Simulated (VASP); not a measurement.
InSb (zinc blende) is relaxed at rising pressure, each step from the one before. Symmetry mostly holds the structure type, and other phases were not tried. The k-mesh and smearing at zero pressure differ from those under pressure, and a change of either can leave a small step in the series.

Data:

```cif
data_In4Sb4
_chemical_formula_sum 'In4 Sb4'
_space_group_name_H-M_alt 'F-43m'
_space_group_IT_number 216
_space_group_name_Hall 'F -4 2 3'
_cell_length_a 6.45162
_cell_length_b 6.45162
_cell_length_c 6.45162
_cell_angle_alpha 90.000
_cell_angle_beta 90.000
_cell_angle_gamma 90.000
loop_
_atom_site_label
_atom_site_type_symbol
_atom_site_symmetry_multiplicity
_atom_site_Wyckoff_symbol
_atom_site_fract_x
_atom_site_fract_y
_atom_site_fract_z
_atom_site_occupancy
In1 In 4 a 0.00000 0.00000 0.00000 1
Sb1 Sb 4 d 0.75000 0.75000 0.75000 1
```
(The calculation used a cell of 2 atoms; values per cell refer to that cell.)

All values below come from LDA (Ceperley-Alder, Perdew-Zunger), VASP's LDA PAW potentials (set 64) (plane waves; VASP). Settings: 500 eV cut-off, Γ-centred meshes as listed, first-order Methfessel-Paxton smearing of 0.10 eV at 0 GPa and Gaussian smearing of 0.05 eV at all other pressures, potentials In_d Sb.

```json
[
 {"P (GPa)": "0", "V (Å³/atom)": "33.57", "H − H(0) (eV/atom)": "0.000", "space group": "F-43m", "k-mesh": "10×10×10"},
 {"P (GPa)": "5", "V (Å³/atom)": "…", "H − H(0) (eV/atom)": "…", "space group": "F-43m", "k-mesh": "7×7×7"},
 {"P (GPa)": "10", "V (Å³/atom)": "28.93", "H − H(0) (eV/atom)": "1.935", "space group": "F-43m", "k-mesh": "8×8×8"},
 {"P (GPa)": "20", "V (Å³/atom)": "26.41", "H − H(0) (eV/atom)": "3.656", "space group": "F-43m", "k-mesh": "8×8×8"},
 {"P (GPa)": "30", "V (Å³/atom)": "…", "H − H(0) (eV/atom)": "…", "space group": "F-43m", "k-mesh": "8×8×8"},
 {"P (GPa)": "45", "V (Å³/atom)": "22.83", "H − H(0) (eV/atom)": "7.469", "space group": "F-43m", "k-mesh": "8×8×8"}
]
```

Some entries are withheld; supply them.

- 5, V (Å³/atom): 30.82
- 5, H − H(0) (eV/atom): 1.007
- 30, V (Å³/atom): 24.69
- 30, H − H(0) (eV/atom): 5.249

Pressures at which the relaxation failed are left out.

The compound is InSb in the zinc blende structure.
